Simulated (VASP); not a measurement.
```xyz
4
Lattice="4.0567 0.0000 0.0000 0.0000 4.0567 0.0000 0.0000 0.0000 5.4521" Properties=species:S:1:pos:R:3 pbc="T T T"
Pb     2.0283     0.0000     4.2607
Pb     4.0567     2.0283     1.1914
O      1.9533     2.0283     0.0000
O      0.0000     0.0000     0.0000
```

These are PBE GGA, VASP's PBE PAW potentials (set 64) (plane waves; VASP 6.6.1) values and carry that method's errors. Run with 600 eV cut-off, 6×6×4 Γ-centred mesh, Gaussian smearing of 0.050 eV, potentials Pb_d O.

Without a dispersion term in the relaxation, distances and binding between the weakly bound layers, chains or molecules are unreliable, and so is what depends on them. Unless said otherwise, spin-orbit coupling is left out, though it shifts the bands of the heavy elements here.

Estimate the energy per atom (σ→0), largest force, band gap (on the k-mesh) with the smallest direct gap where there is one.

band gap (on the k-mesh): 1.68 eV
smallest direct gap (on the k-mesh): 1.98 eV
energy per atom (σ→0): -518.7 kJ/mol-atom
largest force: 0.446 eV/Å

The compound is PbO in the litharge structure. This cell was strained or had an atom moved on purpose.
